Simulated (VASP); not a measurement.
These are PBEsol GGA, VASP's PBE PAW potentials (set 64) (plane waves; VASP 6.6.1) values and carry that method's errors.

Gaps are without spin-orbit coupling.

### Question
Order these relaxed crystals by band gap, smallest first: SrF2, Fm-3m (225); CsCl, Pm-3m (221); ZrO2, Fm-3m (225); AlSb, F-43m (216).

### Answer
AlSb, F-43m (216) (1.13 eV), ZrO2, Fm-3m (225) (3.31 eV), CsCl, Pm-3m (221) (5.21 eV), SrF2, Fm-3m (225) (6.85 eV)
